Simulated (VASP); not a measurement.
These are LDA (Ceperley-Alder, Perdew-Zunger), VASP's LDA PAW potentials (set 64) (plane waves; VASP) values and carry that method's errors.

The input files of a VASP run:

**INCAR**
```
SYSTEM = FeRh
PREC = Accurate; ENCUT = 300; LREAL = .FALSE.
LASPH = .TRUE.
EDIFF = 1E-6; NELM = 100; ALGO = Normal
LMAXMIX = 4
ISMEAR = -1; SIGMA = 0.1
ISPIN = 2
ISIF = 2
LWAVE = .FALSE.; LCHARG = .FALSE.; LORBIT = 11
```

File POSCAR:
```
FeRh
1
    2.9920900000     0.0000000000     0.0000000000
    0.0000000000     2.9920900000     0.0000000000
    0.0000000000     0.0000000000     2.9920900000
Fe Rh
1 1
Direct
 -0.0044520000  -0.0030610000  -0.0054340000
  0.5044520000   0.5030610000   0.5054340000
```

KPOINTS:
```
Automatic mesh
0
Gamma
6 6 6
0 0 0
```

POTCAR, in this order: Fe Rh_pv (LDA.64 set). Program: vasp_std. The INCAR's line for the spin-polarised start is left out here.

What VASP printed:

### OSZICAR
```
       N       E                     dE             d eps       ncg     rms          rms(c)
DAV:   1     0.121333392139E+03    0.12133E+03   -0.10037E+04  9296   0.104E+03
DAV:   2    -0.167629227826E+02   -0.13810E+03   -0.13311E+03  8128   0.297E+02
DAV:   3    -0.196704164714E+02   -0.29075E+01   -0.28786E+01  9048   0.515E+01
DAV:   4    -0.197087363407E+02   -0.38320E-01   -0.38307E-01  9370   0.554E+00
DAV:   5    -0.197098820741E+02   -0.11457E-02   -0.11457E-02  9558   0.100E+00    0.171E+01
DAV:   6    -0.282789034605E+02   -0.85690E+01   -0.66952E+01  9152   0.107E+02    0.443E+01
DAV:   7    -0.175702388342E+02    0.10709E+02   -0.31001E+01  9936   0.805E+01    0.574E+00
DAV:   8    -0.176256654619E+02   -0.55427E-01   -0.50749E-01  9564   0.685E+00    0.313E+00
DAV:   9    -0.176198877921E+02    0.57777E-02   -0.18341E-02 11214   0.187E+00    0.185E+00
DAV:  10    -0.176077358500E+02    0.12152E-01   -0.29087E-02 12008   0.301E+00    0.519E-01
DAV:  11    -0.176083832394E+02   -0.64739E-03   -0.28125E-03 11294   0.765E-01    0.206E-01
DAV:  12    -0.176083733914E+02    0.98481E-05   -0.22014E-04 10330   0.146E-01    0.101E-01
DAV:  13    -0.176083559517E+02    0.17440E-04   -0.24768E-04  9856   0.250E-01    0.898E-02
DAV:  14    -0.176083213226E+02    0.34629E-04   -0.65503E-05 11894   0.151E-01    0.214E-02
DAV:  15    -0.176083215449E+02   -0.22231E-06   -0.15067E-06  5786   0.142E-02
   1 F= -.17608322E+02 E0= -.17564126E+02  d E =-.883902E-01  mag=     3.9096
```

### OUTCAR
```
------------------------ aborting loop because EDIFF is reached ----------------------------------------
  FORCE on cell =-STRESS in cart. coord.  units (eV):
  Direction    XX          YY          ZZ          XY          YZ          ZX
  --------------------------------------------------------------------------------------
  Total       -2.3140840     -2.3103098     -2.3175586      0.0091342      0.0110745      0.0159899
  in kB     -138.4094506   -138.1837096   -138.6172712      0.5463331      0.6623833      0.9563841
  external PRESSURE =    -138.4034772 kB  Pullay stress =       0.0000000 kB
  volume of cell :       26.79
      direct lattice vectors                 reciprocal lattice vectors
     2.992090000  0.000000000  0.000000000     0.334214546  0.000000000  0.000000000
     0.000000000  2.992090000  0.000000000     0.000000000  0.334214546  0.000000000
     0.000000000  0.000000000  2.992090000     0.000000000  0.000000000  0.334214546
 POSITION                                       TOTAL-FORCE (eV/Angst)
 -----------------------------------------------------------------------------------
      2.97877      2.98293      2.97583         0.109952      0.075884      0.133738
      1.50937      1.50520      1.51230        -0.109952     -0.075884     -0.133738
 -----------------------------------------------------------------------------------
    total drift:                                0.000337      0.000208      0.000457
  FREE ENERGIE OF THE ION-ELECTRON SYSTEM (eV)
  ---------------------------------------------------
  free  energy   TOTEN  =       -17.6083215449 eV

  energy  without entropy=      -17.5199313717  energy(sigma->0) =      -17.56412646

 total charge

# of ion       s       p       d       tot
------------------------------------------
    1        0.464   0.468   6.113   7.045
    2        0.392   6.271   7.120  13.783
--------------------------------------------------
tot          0.856   6.738  13.233  20.828

 magnetization (x)

# of ion       s       p       d       tot
------------------------------------------
    1        0.013  -0.005   2.932   2.940
    2       -0.014  -0.019   0.957   0.924
--------------------------------------------------
tot         -0.002  -0.023   3.890   3.865
```
(Selected blocks of OUTCAR.)

At this cut-off the stress carries a Pulay error, which pulls relaxed volumes low. The run is ferromagnetic, with the Fe and Rh moments parallel. FeRh's ground state is antiferromagnetic between Fe neighbours, which this two-atom cell can't hold.

The structure comes from a computed database's FeRh entry; how it stands against other phases isn't given here. The cell was not relaxed at this level, atoms are displaced from their ideal sites. The k-mesh is coarse (spacing up to 0.35 per Å, 2π included), so the numbers may not be converged in it. The run is one of a series of settings (GGA removed, POTCAR Fe Rh_pv (LDA.64 set) against the base run), some of them coarse on purpose.
